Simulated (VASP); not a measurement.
# Br (P6_3/mmc) in VASP: a series of runs

Br is run at these levels: PBE; tasks: single point.

Everything below comes from runs of VASP 6.6.1. Logs are shortened: lines on timing, memory, paths and dates and some standing lists are left out, and cuts for length are marked.

## (1) The cell of the first run

The structure is hexagonal, space group P6_3/mmc (No. 194). The conventional cell has a = 3.024 Å, b = 3.024 Å, c = 9.147 Å, α = 90.00°, β = 90.00°, γ = 120.00°. Within 4.0 Å of Br (site symmetry -6m2) lie 6 Br at 3.02 Å.

## (2) Single point, PBE

File INCAR:

```
SYSTEM = Br
PREC = Accurate
ENCUT = 520
EDIFF = 1E-6
ISMEAR = -1
SIGMA = 0.05
LREAL = .False.
LASPH = .True.
NELM = 60
ALGO = Normal
ISIF = 2
LWAVE = .False.
LCHARG = .False.
GGA = PE
NBANDS = 14
```

File KPOINTS:

```
Automatic mesh
0
Gamma
  15 15 5
  0 0 0
```

File POSCAR:

```
Br
1.0
    3.0235913857      0.0000000000      0.0000000000
   -1.5117956929      2.6185069507      0.0000000000
    0.0000000000      0.0000000000      9.1467388294
Br
2
Direct
    0.3333333333      0.6666666667      0.2500000000
    0.6666666667      0.3333333333      0.7500000000
```

Potentials or basis: VASP PAW PBE potentials, release 64 (Br).

On the command line:

```bash
$ cat potpaw_PBE.64/Br/POTCAR > POTCAR
$ mpirun -np 1 vasp_std > vasp.out
```

OUTCAR:

```text
SYSTEM = Br
   PREC = Accurate
   ENCUT = 520
   EDIFF = 1E-6
   ISMEAR = -1
   LREAL = .False.
   LASPH = .True.
   NELM = 60
   ISIF = 2
   GGA = PE

 ion  position               nearest neighbor table
   1  0.333  0.667  0.250-
   2  0.667  0.333  0.750-

  LATTYP: Found a hexagonal cell.
 ALAT       =     3.0235913857
 C/A-ratio  =     3.0251239875

  Lattice vectors:

 A1 = (   3.0235913857,   0.0000000000,   0.0000000000)
 A2 = (  -1.5117956929,   2.6185069507,   0.0000000000)
 A3 = (   0.0000000000,   0.0000000000,   9.1467388294)

Analysis of symmetry for initial positions (statically):
=====================================================================
 Subroutine PRICEL returns:
 Original cell was already a primitive cell.

 Routine SETGRP: Setting up the symmetry group for a
 hexagonal supercell.

 Subroutine GETGRP returns: Found 24 space group operations
 (whereof 12 operations were pure point group operations)
 out of a pool of 24 trial point group operations.

The static configuration has the point symmetry D_3d.
 The point group associated with its full space group is D_6h.

Analysis of symmetry for dynamics (positions and initial velocities):
=====================================================================
 Subroutine PRICEL returns:
 Original cell was already a primitive cell.

 Routine SETGRP: Setting up the symmetry group for a
 hexagonal supercell.

 Subroutine GETGRP returns: Found 24 space group operations
 (whereof 12 operations were pure point group operations)
 out of a pool of 24 trial point group operations.

The dynamic configuration has the point symmetry D_3d.
 The point group associated with its full space group is D_6h.

 Subroutine INISYM returns: Found 24 space group operations
 (whereof 12 operations are pure point group operations),
 and found     1 'primitive' translations

----------------------------------------------------------------------------------------

                                     Primitive cell

  volume of cell :      72.4174

  direct lattice vectors                    reciprocal lattice vectors
     3.023591386  0.000000000  0.000000000     0.330732521  0.190948510  0.000000000
    -1.511795693  2.618506951  0.000000000     0.000000000  0.381897019  0.000000000
     0.000000000  0.000000000  9.146738829     0.000000000  0.000000000  0.109328584

  length of vectors
     3.023591386  3.023591386  9.146738829     0.381897020  0.381897019  0.109328584

[... 89 lines left out ...]
   TEBEG  =    0.0;   TEEND  =   0.0 temperature during run
   PSTRESS=    0.0 pullay stress
   NELECT =      14.0000    total number of electrons
   NUPDOWN=      -1.0000    fix difference up-down
   EMIN   =  10.00;   EMAX   =-10.00  energy-range for DOS
   EFERMI =   0.00;   METHOD = LEGACY
   ISMEAR =    -1;   SIGMA  =   0.05  broadening in eV -4-tet -1-fermi 0-gaus
   EFERMI_NEDOS =   21; number of points for ismear=-14 and -15
   IALGO  =     38    algorithm
   IMIX   =      4    mixing-type and parameters
     AMIX     =   0.40;   BMIX     =  1.00
     AMIX_MAG =   1.60;   BMIX_MAG =  1.00
  volume/ion in A,a.u.               =      36.21       244.35
  Fermi-wavevector in a.u.,A,eV,Ry     =   0.946607  1.788828 12.191707  0.896065
  Thomas-Fermi vector in A             =   2.074621
   LORBIT       =      0    0 simple, 1 ext, 2 COOP (PROOUT), +10 PAW based schemes
   GGA     = PE    functional components
   LHFCALC =     F    Hartree Fock is set to
   AEXX    =    0.0000 exact exchange contribution
   IVDW    =     0    specifies the selected vdW correction
   LEPSILON=     F    determine dielectric tensor
   LRPA    =     F    only Hartree local field effects (RPA)
 non-spin polarized calculation
  energy-cutoff  :      520.00
  volume of cell :       72.42
 maximum number of plane-waves:      1972
 NGX is ok and might be reduce to    24
   NGX = 11   NGY = 11   NGZ = 35

 number of electron      14.0000002 magnetization

 Free energy of the ion-electron system (eV)
  ---------------------------------------------------
  ext. energy  EPLUGINS =         0.00000000
  ---------------------------------------------------
  free energy    TOTEN  =        -2.47220050 eV

  energy without entropy =       -2.45547401  energy(sigma->0) =       -2.46383725

 E-fermi :  -0.5576     XC(G=0):  -7.4620

 val. band max:       -0.6013816446   @ k =   0.3333   0.0667   0.0000
 cond. band min:      -0.5374125932   @ k =   0.4667  -0.0000   0.0000
 fundamental gap:      0.0639690514
 Fermi energy:        -0.5576052017

 k-point     1 :       0.0000    0.0000    0.0000
  band No.  band energies     occupation
      1     -16.1626      2.00000
      2     -16.1341      2.00000
      3      -3.8407      2.00000
      4      -3.2318      2.00000
      5       1.1259      0.00000
      6       1.1259      0.00000
      7       1.1323      0.00000
      8       1.1323      0.00000
      9       4.5589      0.00000
     10       8.1941      0.00000
     11      10.0723      0.00000
     12      10.3508      0.00000
     13      11.0433      0.00000
     14      13.2064      0.00000
[... 377 lines left out ...]
      1     -14.0406      2.00000
      2     -14.0347      2.00000
      3      -5.1137      2.00000
      4      -5.0882      2.00000
      5      -2.6194      2.00000
      6      -2.5945      2.00000
      7      -1.4547      2.00000
      8      -1.3460      2.00000
      9       7.3248      0.00000
     10       8.2042      0.00000
     11      10.0666      0.00000
     12      10.5992      0.00000
     13      10.7134      0.00000
     14      11.3069      0.00000

 [... further k-points ...]

------------------------ aborting loop because EDIFF is reached ----------------------------------------

  FORCE on cell =-STRESS in cart. coord.  units (eV):
  Direction    XX          YY          ZZ          XY          YZ          ZX
  --------------------------------------------------------------------------------------
  -------------------------------------------------------------------------------------
  Total       -0.0566718     -0.0566718      0.0016227      0.0000000      0.0000000      0.0000000
  in kB       -1.2538190     -1.2538190      0.0359018      0.0000000      0.0000000      0.0000000
  external PRESSURE =      -0.8239121 kB  Pullay stress =       0.0000000 kB

 VOLUME and BASIS-vectors are now :
 -----------------------------------------------------------------------------
  energy-cutoff  :      520.00
  volume of cell :       72.42
      direct lattice vectors                 reciprocal lattice vectors
     3.023591386  0.000000000  0.000000000     0.330732521  0.190948510  0.000000000
    -1.511795693  2.618506951  0.000000000     0.000000000  0.381897019  0.000000000
     0.000000000  0.000000000  9.146738829     0.000000000  0.000000000  0.109328584

 POSITION                                       TOTAL-FORCE (eV/Angst)
 -----------------------------------------------------------------------------------
     -0.00000      1.74567      2.28668         0.000000      0.000000      0.000000
      1.51180      0.87284      6.86005        -0.000000     -0.000000      0.000000
 -----------------------------------------------------------------------------------
    total drift:                               -0.000000      0.000000     -0.000000

  FREE ENERGIE OF THE ION-ELECTRON SYSTEM (eV)
  ---------------------------------------------------
  free  energy   TOTEN  =        -2.4722004992 eV

  energy  without entropy=       -2.4554740072  energy(sigma->0) =       -2.46383725
```

Run time: 72 s. Hardware: 1 thread of Intel Xeon 8259CL, shared host; peak memory 0.22 GiB.

Results:

```
Free energy            : -2.4722 eV
Pressure               : -0.1 GPa
Band gap on the k mesh : zero (bands 7 and 8 overlap by 2.84 eV)
```

Caveat: this functional lacks dispersion, which binds the layers, so the pressure and a relaxed spacing across them are unreliable.

## (3) Single point, PBE

This run uses another cell than the first one, of 36.75 Å³/atom.

File INCAR:

```
SYSTEM = Br
  ALGO = Normal
  EDIFF = 1E-6
  ENCUT = 520
  GGA = PE
  ISIF = 2
  ISMEAR = -1
  LASPH = .TRUE.
  LCHARG = .FALSE.
  LREAL = .FALSE.
  LWAVE = .FALSE.
  NBANDS = 14
  NELM = 100
  PREC = Accurate
  SIGMA = 0.05
```

File KPOINTS:

```
k-points
0
G
  15 15 5
  0 0 0
```

File POSCAR:

```
Br
1.0
    3.0386343766      0.0000000000      0.0000000000
   -1.5193171883      2.6315345629      0.0000000000
    0.0000000000      0.0000000000      9.1922457418
Br
2
Direct
    0.3333333333      0.6666666667      0.2500000000
    0.6666666667      0.3333333333      0.7500000000
```

Potentials or basis: VASP PAW PBE potentials, release 64 (Br).

On the command line:

```bash
$ cat potpaw_PBE.64/Br/POTCAR > POTCAR
$ mpirun -np 1 vasp_std > vasp.out
```

It took 78 s on 1 thread of Intel Xeon 8259CL, shared host; peak memory 0.22 GiB.

Results (log left out):

```yaml
Free_energy: -2.4706 eV
Pressure: -0.4 GPa
Band_gap_on_the_k_mesh: zero (bands 7 and 8 overlap by 2.76 eV)
```

Stress tensor (GPa, compression positive):
```
-0.61  0.00  0.00
 0.00 -0.61  0.00
 0.00  0.00  0.00
```

Levels at points of the mesh, in eV from the Fermi level:
| k point | band 5 | band 6 | band 7 | band 8 | band 9 | band 10 | band 11 | band 12 |
| --- | --- | --- | --- | --- | --- | --- | --- | --- |
| (0.00, 0.00, 0.00) | 1.64 | 1.64 | 1.64 | 1.64 | 5.16 | 8.73 | 10.52 | 10.84 |

Caveat: this functional lacks dispersion, which binds the layers, so the pressure and a relaxed spacing across them are unreliable.

## (4) Single point, PBE

This run uses another cell than the first one, of 35.67 Å³/atom.

File INCAR:

```
SYSTEM = Br
PREC     = Accurate       ! precision mode
ENCUT    = 520            ! plane-wave cutoff, eV
EDIFF    = 1E-6           ! SCF threshold, eV
ISMEAR   = -1             ! smearing method
SIGMA    = 0.05           ! smearing width, eV
LREAL    = .FALSE.        ! projectors in reciprocal space
LASPH    = .TRUE.         ! aspherical terms in the spheres
NELM     = 60             ! most SCF steps
ALGO     = Normal         ! electronic algorithm
ISIF     = 2              ! what is computed and relaxed
LWAVE    = .FALSE.        ! write WAVECAR
LCHARG   = .TRUE.         ! write CHGCAR
GGA      = PE             ! functional
LELF     = .TRUE.         ! ELF
LVHAR    = .TRUE.       
NBANDS   = 14             ! bands
```

File KPOINTS:

```
Automatic mesh
0
G
  16 16 5
  0 0 0
```

File POSCAR:

```
Br
1.0
    3.0083972027      0.0000000000      0.0000000000
   -1.5041986014      2.6053484022      0.0000000000
    0.0000000000      0.0000000000      9.1007745419
Br
2
Direct
    0.3333333333      0.6666666667      0.2500000000
    0.6666666667      0.3333333333      0.7500000000
```

On the command line:

```bash
$ cat potpaw_PBE.64/Br/POTCAR > POTCAR
$ mpirun -np 1 vasp_std > vasp.out
```

It took 81 s on 1 thread of Intel Xeon 8259CL, shared host; peak memory 0.22 GiB.

It converged, with:

- Free energy: -2.4726 eV
- Pressure: 0.4 GPa
- Band gap on the k mesh: zero (bands 7 and 8 overlap by 2.97 eV)

Stress tensor (GPa, compression positive):
```
0.56 0.00 0.00
0.00 0.56 0.00
0.00 0.00 0.01
```

Levels at points of the mesh, in eV from the Fermi level:
| k point | band 5 | band 6 | band 7 | band 8 | band 9 | band 10 |
| --- | --- | --- | --- | --- | --- | --- |
| (0.00, 0.00, 0.00) | 1.70 | 1.70 | 1.71 | 1.71 | 5.03 | 8.74 |
| (0.50, 0.00, 0.00) | -1.16 | -1.00 | -0.02 | 0.00 | 7.19 | 8.11 |

Caveat: this functional lacks dispersion, which binds the layers, so the pressure and a relaxed spacing across them are unreliable.

## (5) Overview

```csv
cell,k mesh,gap on the mesh (eV),pressure (GPa)
"a = 3.024, b = 3.024, c = 9.147 Å, angles 90.0, 90.0, 120.0°, 2 atoms",15 × 15 × 5,none,-0.1
"a = 3.039, b = 3.039, c = 9.192 Å, angles 90.0, 90.0, 120.0°, 2 atoms",15 × 15 × 5,none,-0.4
"a = 3.008, b = 3.008, c = 9.101 Å, angles 90.0, 90.0, 120.0°, 2 atoms",16 × 16 × 5,none,0.4
```

Alike in all rows: task single point; level PBE; potentials or basis VASP PAW PBE potentials, release 64 (Br); no spin polarisation; cutoff (eV) 520; smearing fermi-dirac 0.05 eV.

Caveats: this functional lacks dispersion, which binds the layers, so the pressure and a relaxed spacing across them are unreliable.

Absolute energies hang on the potentials; compare differences alone.
